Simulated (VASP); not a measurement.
Method: PBEsol GGA, VASP's PBE PAW potentials (set 64) (plane waves; VASP 6.6.1).

The input files of a VASP run:

File KPOINTS:
```
kpoints
0
gamma
 8 8 8
0 0 0
```

**POSCAR**
```
Rb
2.8153130
 -0.9801979563   0.9801979563   0.9900989458
  0.9801979563  -0.9801979563   0.9900989458
  0.9999999352   0.9999999352  -0.9900989458
Rb
1
direct
  0.0000000000   0.0000000000   0.0000000000
```

**INCAR**
```
! general
SYSTEM =Rb
PREC   =Accurate
ENCUT  =480
LREAL  =.FALSE.
LASPH  =.TRUE.

! electronic loop
EDIFF  =1E-7
NELM   =100
ALGO   =Normal
LMAXMIX=4

! smearing
ISMEAR =1
SIGMA  =0.1

! functional
GGA    =PS

! ions
ISIF   =2

! output
LWAVE  =.FALSE.
LCHARG =.FALSE.
```

POTCAR, in this order: Rb_sv (PBE.64 set). Program: vasp_std.

Output of the run:

File OSZICAR:
```
       N       E                     dE             d eps       ncg     rms          rms(c)
DAV:   1     0.444246231593E+02    0.44425E+02   -0.32374E+03  1520   0.771E+02
DAV:   2     0.135893523649E+01   -0.43066E+02   -0.42476E+02  1672   0.136E+02
DAV:   3    -0.955025140722E+00   -0.23140E+01   -0.23081E+01  2048   0.370E+01
DAV:   4    -0.101744878817E+01   -0.62424E-01   -0.62274E-01  2544   0.500E+00
DAV:   5    -0.101797776702E+01   -0.52898E-03   -0.52897E-03  2256   0.342E-01    0.119E+00
DAV:   6    -0.101742492296E+01    0.55284E-03   -0.23575E-03  2568   0.321E-01    0.723E-01
DAV:   7    -0.101762119312E+01   -0.19627E-03   -0.40686E-03  2184   0.429E-01    0.548E-02
DAV:   8    -0.101769525135E+01   -0.74058E-04   -0.13530E-04  2240   0.122E-01    0.168E-02
DAV:   9    -0.101770249396E+01   -0.72426E-05   -0.66485E-06  2480   0.245E-02    0.480E-03
DAV:  10    -0.101770223662E+01    0.25734E-06   -0.30847E-06  2408   0.118E-02    0.545E-04
DAV:  11    -0.101770225273E+01   -0.16112E-07   -0.56695E-08  1856   0.193E-03
   1 F= -.10177023E+01 E0= -.10172535E+01  d E =-.134618E-02
```

**OUTCAR**
```
------------------------ aborting loop because EDIFF is reached ----------------------------------------
  FORCE on cell =-STRESS in cart. coord.  units (eV):
  Direction    XX          YY          ZZ          XY          YZ          ZX
  --------------------------------------------------------------------------------------
  Total        0.0004627      0.0004627     -0.0021631     -0.0026590      0.0000000      0.0000000
  in kB        0.0085572      0.0085572     -0.0400080     -0.0491811      0.0000000      0.0000000
  external PRESSURE =      -0.0076312 kB  Pullay stress =       0.0000000 kB
  volume of cell :       86.62
      direct lattice vectors                 reciprocal lattice vectors
    -2.759564049  2.759564049  2.787438433    -0.001793941  0.179394099  0.179376159
     2.759564049 -2.759564049  2.787438433     0.179394099 -0.001793941  0.179376159
     2.815312818  2.815312818 -2.787438433     0.177600158  0.177600158  0.000000000
 POSITION                                       TOTAL-FORCE (eV/Angst)
 -----------------------------------------------------------------------------------
      0.00000      0.00000      0.00000         0.000000      0.000000      0.000000
 -----------------------------------------------------------------------------------
    total drift:                               -0.000000     -0.000000      0.000000
  FREE ENERGIE OF THE ION-ELECTRON SYSTEM (eV)
  ---------------------------------------------------
  free  energy   TOTEN  =        -1.0177022527 eV

  energy  without entropy=       -1.0163560758  energy(sigma->0) =       -1.01725353
```
(Selected blocks of OUTCAR.)

The compound is Rb in the bcc structure. This cell was sheared on purpose, by a strain of 0.01 in xy. The shear stress printed here is far too small for Rb: such small stresses in a soft metal need the k-mesh and smearing converged together, so no shear constant should be read from this one run.
